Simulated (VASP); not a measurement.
# HCl in VASP: further runs, part 3 of 4

VASP 6.6.1. The steps go on from the part before.

### Step 5. Relaxation of the atoms, PBE+D3(BJ)

Input file INCAR:

```
  PREC = Accurate
  ENCUT = 520
  EDIFF = 1E-6
  ISMEAR = -1
  SIGMA = 0.05
  LREAL = Auto
  LASPH = True
  NELM = 100
  ALGO = Normal
  ISIF = 2
  LWAVE = False
  LCHARG = False
  GGA = PE
  IVDW = 12
  IBRION = 2
  NSW = 35
  EDIFFG = -0.3
```

Input file KPOINTS:

```
regular mesh
0
Gamma
  1 1 1
```

Input file POSCAR:

```
HCl
1.0
    7.4168600000      0.0000000000      0.0000000000
    0.0000000000      7.4168600000      0.0000000000
    0.0000000000      0.0000000000      7.4168600000
Cl H
10 10
Direct
    0.6609168000      0.3039989000      0.6542302000
    0.3852927000      0.0845907000      0.0899305000
    0.6132693000      0.6274446000      0.2335003000
   -0.0142654000      0.6690301000      0.6097263000
    0.9923601000      0.4507800000      1.0627527000
    0.3682624000      0.9068572000      0.6717600000
    0.8991058000      1.0214217000      0.1832737000
    0.1272234000      0.2478004000      0.5132747000
    0.0018996000      0.0830189000      0.8076160000
    0.1947826000      0.7792861000      0.1805366000
    0.6643936000      0.3622322000      0.4918124000
    0.2144708000      0.0642793000      0.1037183000
    0.4801526000      0.7300280000      0.2727349000
    0.0792557000      0.6244256000      0.4717154000
    0.9448927000      0.4548384000      0.8968818000
    0.4874849000      0.9245446000      0.7952747000
    0.8986761000      0.9499706000      0.0261836000
    0.2089267000      0.3902756000      0.5662666000
    0.1570518000      0.1569237000      0.8233842000
    0.2813392000      0.7399621000      0.0365077000
```

Potentials or basis: VASP PAW PBE potentials, release 64 (Cl, H).

Started as:

```bash
cat potpaw_PBE.64/Cl/POTCAR potpaw_PBE.64/H/POTCAR > POTCAR
mpirun -np 1 vasp_gam > vasp.out
```

OUTCAR:

```text
PREC = Accurate
   ENCUT = 520
   EDIFF = 1E-6
   ISMEAR = -1
   LREAL = Auto
   LASPH = True
   NELM = 100
   ISIF = 2
   GGA = PE
   IVDW = 12
   IBRION = 2
   NSW = 35
   EDIFFG = -0.3
 IVDW          = 12

 ion  position               nearest neighbor table
   1  0.661  0.304  0.654-  11 1.28
   2  0.385  0.085  0.090-  12 1.28
   3  0.613  0.627  0.234-  13 1.28
   4  0.986  0.669  0.610-  14 1.28
   5  0.992  0.451  0.063-  15 1.28
   6  0.368  0.907  0.672-  16 1.28
[... 12 lines left out ...]
  19  0.157  0.157  0.823-   9 1.28
  20  0.281  0.740  0.037-  10 1.28

  LATTYP: Found a simple cubic cell.
 ALAT       =     7.4168600000

  Lattice vectors:

 A1 = (   7.4168600000,   0.0000000000,   0.0000000000)
 A2 = (   0.0000000000,   7.4168600000,   0.0000000000)
 A3 = (   0.0000000000,   0.0000000000,   7.4168600000)

Analysis of symmetry for initial positions (statically):
=====================================================================
 Subroutine PRICEL returns:
 Original cell was already a primitive cell.

 Routine SETGRP: Setting up the symmetry group for a
 simple cubic supercell.

[... 163 lines left out ...]
  energy-cutoff  :      520.00
  volume of cell :      408.00
 maximum number of plane-waves:      5534
 NGX is ok and might be reduce to    54
   NGX = 27   NGY = 27   NGZ = 27

--------------------------------------- Ionic step        1  -------------------------------------------

 number of electron      80.0000003 magnetization

 Free energy of the ion-electron system (eV)
  ---------------------------------------------------
  ext. energy  EPLUGINS =         0.00000000
  ---------------------------------------------------
  free energy    TOTEN  =       -57.99880547 eV

  energy without entropy =      -57.99880547  energy(sigma->0) =      -57.99880547

------------------------ aborting loop because EDIFF is reached ----------------------------------------

 Edisp (eV)   -1.64536

 E8    (eV) :    -0.5019
[... 159 lines left out ...]
  FREE ENERGIE OF THE ION-ELECTRON SYSTEM (eV)
  ---------------------------------------------------
  free  energy   TOTEN  =       -60.2270565452 eV

  energy  without entropy=      -60.2270565451  energy(sigma->0) =      -60.22705655

[... ionic steps 4 to 30 ...]

--------------------------------------- Ionic step       31  -------------------------------------------

 number of electron      79.9999998 magnetization

------------------------ aborting loop because EDIFF is reached ----------------------------------------
[... 111 lines left out ...]
--------------------------------------- Ionic step       33  -------------------------------------------

 number of electron      79.9999994 magnetization

 Free energy of the ion-electron system (eV)
  ---------------------------------------------------
  ext. energy  EPLUGINS =         0.00000000
  ---------------------------------------------------
  free energy    TOTEN  =       -61.03876443 eV

  energy without entropy =      -61.03876443  energy(sigma->0) =      -61.03876443

 E-fermi :  -0.9170     XC(G=0):  -6.9665

 val. band max:       -2.1834871716   @ k =   0.0000   0.0000   0.0000
 cond. band min:       2.8163403613   @ k =   0.0000   0.0000   0.0000
 fundamental gap:      4.9998275329
 Fermi energy:        -0.9170293607

 k-point     1 :       0.0000    0.0000    0.0000
  band No.  band energies     occupation
      1     -16.9829      2.00000
      2     -16.7003      2.00000
      3     -16.6351      2.00000
      4     -16.4714      2.00000
      5     -16.2066      2.00000
      6     -16.1929      2.00000
[... 94 lines left out ...]
  FREE ENERGIE OF THE ION-ELECTRON SYSTEM (eV)
  ---------------------------------------------------
  free  energy   TOTEN  =       -62.6512283496 eV

  energy  without entropy=      -62.6512283496  energy(sigma->0) =      -62.65122835

 reached required accuracy - stopping structural energy minimisation
```

CONTCAR:

```text
HCl
   1.00000000000000
     7.4168599999999998    0.0000000000000000    0.0000000000000000
     0.0000000000000000    7.4168599999999998    0.0000000000000000
     0.0000000000000000    0.0000000000000000    7.4168599999999998
  Cl              H
    10    10
Direct
     0.6062993449167844    0.3273278226538947    0.6468515209474991
     0.4004736088880836    0.2050851539958984    0.9906926643946707
     0.6226297309651782    0.5600269052602533    0.2298754576644444
     0.9446063343417986    0.6561699377828991    0.6002811015278130
     0.9636770470290058    0.4345586471728570    0.0097033780087373
     0.4549568508807557    0.8195437234512515    0.6802524614171921
[... 12 lines left out ...]
     0.1423982016668515    0.1172268849315933    0.8595013836932883
     0.2523219865684156    0.6946634419822022    0.0755040992539662

  0.00000000E+00  0.00000000E+00  0.00000000E+00
  0.00000000E+00  0.00000000E+00  0.00000000E+00
  0.00000000E+00  0.00000000E+00  0.00000000E+00
  0.00000000E+00  0.00000000E+00  0.00000000E+00
  0.00000000E+00  0.00000000E+00  0.00000000E+00
  0.00000000E+00  0.00000000E+00  0.00000000E+00
[... 12 lines left out ...]
  0.00000000E+00  0.00000000E+00  0.00000000E+00
  0.00000000E+00  0.00000000E+00  0.00000000E+00
```

It took 20 min on 1 thread of Intel Xeon Platinum 8259CL at 2.50GHz (Skylake/Cascade Lake), shared host; peak memory 0.43 GiB.

Results:

* Free energy: -62.6512 eV
* Energy gained by relaxing: 150.4 meV/atom
* Ionic steps: 33
* Pressure after relaxing: 1.0 GPa
* Largest force after relaxing: 0.231 eV/Å
* Dispersion energy per atom: -0.081 eV

Forces on the atoms (eV/Å):
```
Cl   0.084 -0.093  0.008
Cl   0.013 -0.138  0.181
Cl  -0.053  0.066  0.056
Cl  -0.121  0.172 -0.003
Cl   0.102  0.057  0.053
Cl  -0.031 -0.062  0.058
Cl   0.042  0.048 -0.223
Cl   0.056 -0.167  0.052
Cl  -0.035 -0.032 -0.003
Cl  -0.012 -0.016  0.154
H   -0.042  0.050 -0.075
H    0.113  0.019 -0.138
H   -0.047  0.087  0.063
H    0.027 -0.125 -0.013
H    0.048  0.023 -0.026
H   -0.026  0.044 -0.024
H   -0.125  0.029  0.125
H    0.022 -0.034 -0.196
H    0.001  0.020  0.041
H   -0.017  0.053 -0.091
```

The path:
```tsv
step	energy change (eV)	largest force (eV/Å)	pressure (GPa)
1	0.0000	2.2605	4.60
2	-0.5649	1.7704	2.23
3	-0.5829	2.0827	1.75
4	-1.0137	1.8359	1.84
5	-1.5610	1.8263	2.41
6	-1.8613	0.9672	2.12
7	-1.8688	1.2345	2.08
8	-2.0130	0.9352	1.74
9	-2.0406	1.3272	1.53
10	-2.1474	1.0798	1.45
11	-2.1899	1.0938	1.38
12	-2.2937	0.8996	1.54
13	-2.3173	1.2426	1.68
14	-2.3989	0.6321	1.59
15	-2.4147	1.3616	1.55
16	-2.4874	0.9083	1.31
17	-2.5309	1.3438	0.92
18	-2.6118	0.8722	0.96
19	-2.6620	1.5322	1.00
20	-2.7506	0.6262	1.15
21	-2.7699	0.7824	1.26
22	-2.8057	0.5446	1.14
23	-2.8066	0.6037	1.12
24	-2.8318	0.5080	1.03
25	-2.8355	0.5389	0.99
26	-2.8618	0.5663	1.01
27	-2.8966	0.7719	1.06
28	-2.9207	0.6146	1.05
29	-2.9627	0.3742	0.97
30	-2.9651	0.6459	0.94
31	-2.9829	0.4819	0.93
32	-2.9905	0.5710	0.91
33	-3.0071	0.2314	0.98
```

Final structure:
```
Cl H
1.0
     7.41686    0.00000    0.00000
     0.00000    7.41686    0.00000
     0.00000    0.00000    7.41686
Cl H
10 10
Direct
  0.60630 0.32733 0.64685
  0.40047 0.20509 0.99069
  0.62263 0.56003 0.22988
  0.94461 0.65617 0.60028
  0.96368 0.43456 0.00970
  0.45496 0.81954 0.68025
  0.78687 0.03110 0.29418
  0.19368 0.33531 0.40371
  0.00182 0.04249 0.78728
  0.21106 0.81490 0.19422
  0.64024 0.40323 0.49220
  0.34468 0.09632 0.11706
  0.53348 0.68327 0.31359
  0.01768 0.58069 0.46143
  0.90154 0.45046 0.84708
  0.50414 0.94991 0.78436
  0.86459 0.01928 0.13787
  0.25835 0.35015 0.56543
  0.14240 0.11723 0.85950
  0.25232 0.69466 0.07550
```

Caveat: the k points lie up to 0.85 Å⁻¹ apart; the relaxation stopped at a loose force limit of 0.3 eV/Å, so its end isn't a converged minimum.

### Step 6. Molecular dynamics, PBE+D3(BJ)

Input file INCAR:

```
PREC = Accurate
ENCUT = 520
EDIFF = 1E-5
ISMEAR = -1
SIGMA = 0.05
LREAL = Auto
LASPH = True
NELM = 100
ALGO = Normal
ISIF = 2
LWAVE = False
LCHARG = True
GGA = PE
IVDW = 12
IBRION = 0
NSW = 40
POTIM = 0.5
TEBEG = 700.0
TEEND = 700.0
ISYM = 0
NELMIN = 4
RANDOM_SEED = 323255 0 0
MDALGO = 3
LANGEVIN_GAMMA = 20 20
```

Input file KPOINTS:

```
Automatic mesh
0
Gamma
  1 1 1
```

Input file POSCAR:

```
HCl
1.0
    7.4168600000      0.0000000000      0.0000000000
    0.0000000000      7.4168600000      0.0000000000
    0.0000000000      0.0000000000      7.4168600000
Cl H
10 10
Direct
    0.5932977900      0.3342288100      0.6079284000
    0.4053915300      0.1812915500     -0.0152626700
    0.6315075800      0.5716689800      0.2121444900
   -0.0455364600      0.6472413800      0.5807299900
    1.0469517300      0.4991926300      1.0030783900
    0.4804532400      0.7840813200      0.7389137800
    0.7707908600      1.0657121300      0.2747409400
    0.1749370000      0.2654084000      0.4322413800
   -0.0436087800      0.0284319900      0.8251294100
    0.2351428700      0.8281745600      0.2437802300
    0.6198084500      0.4368816900      0.4636520900
    0.3502420300      0.0522781400      0.0931115000
    0.4959604300      0.6796337600      0.2520745300
    0.0410923800      0.5034365600      0.5212030700
    0.9980493100      0.5624319800      0.8432043900
    0.4513617300      0.9470356500      0.8029135400
    0.8381018100      1.0508259800      0.1123416200
    0.3351731300      0.3000347900      0.5029024700
    0.0947799900      0.1256874700      0.8738716000
    0.1715947800      0.7080309400      0.1223814400
```

Potentials or basis: VASP PAW PBE potentials, release 64 (Cl, H).

Started as:

```bash
cat potpaw_PBE.64/Cl/POTCAR potpaw_PBE.64/H/POTCAR > POTCAR
mpirun -np 1 vasp_gam > vasp.out
```

Wall time 14 min (1 thread of Intel Xeon Platinum 8259CL at 2.50GHz (Skylake/Cascade Lake), shared host); peak memory 0.46 GiB.

Results (log left out):

```yaml
Dispersion_energy_per_atom: -0.080 eV
```

Step by step:
```csv
step,potential energy change (eV),largest force (eV/Å),pressure (GPa),volume (Å³),temperature (K)
1,0.0000,0.4199,0.24,408.00,701
2,0.0259,0.7136,0.14,408.00,708
3,0.0958,1.1970,0.05,408.00,696
4,0.1961,1.5608,0.04,408.00,674
5,0.3105,1.8172,0.06,408.00,653
6,0.4209,2.2398,0.08,408.00,604
7,0.5063,2.4737,0.09,408.00,555
8,0.5536,2.4285,0.03,408.00,546
9,0.5658,2.2564,-0.04,408.00,563
10,0.5546,2.3006,-0.10,408.00,583
11,0.5366,2.3299,-0.20,408.00,603
12,0.5125,2.3393,-0.31,408.00,618
13,0.4912,2.3178,-0.43,408.00,631
14,0.4670,2.2323,-0.50,408.00,659
15,0.4553,2.1018,-0.54,408.00,657
16,0.4529,1.9088,-0.50,408.00,650
17,0.4602,1.8504,-0.39,408.00,673
18,0.4823,2.1227,-0.20,408.00,675
19,0.5290,2.3061,0.06,408.00,646
20,0.6096,2.4505,0.39,408.00,635
21,0.7245,2.5086,0.79,408.00,621
22,0.8680,3.0151,1.18,408.00,582
23,1.0111,4.4390,1.51,408.00,530
24,1.1057,5.5223,1.77,408.00,486
25,1.1115,5.8999,1.91,408.00,466
26,1.0252,5.5015,1.92,408.00,492
27,0.8773,4.4984,1.82,408.00,554
28,0.7359,3.1805,1.67,408.00,603
29,0.6557,1.7714,1.52,408.00,617
30,0.6588,1.4471,1.39,408.00,632
31,0.7504,2.3337,1.28,408.00,617
32,0.8978,3.2400,1.21,408.00,567
33,1.0516,3.8135,1.15,408.00,535
34,1.1843,4.0007,1.03,408.00,510
35,1.2777,3.6490,0.86,408.00,478
36,1.3262,2.8638,0.65,408.00,441
37,1.3534,2.7999,0.43,408.00,417
38,1.3481,2.8261,0.18,408.00,442
39,1.3406,2.8280,-0.02,408.00,468
40,1.3383,2.8174,-0.17,408.00,468
```

Caveat: the k points lie up to 0.85 Å⁻¹ apart.

[end of part 3 of 4]
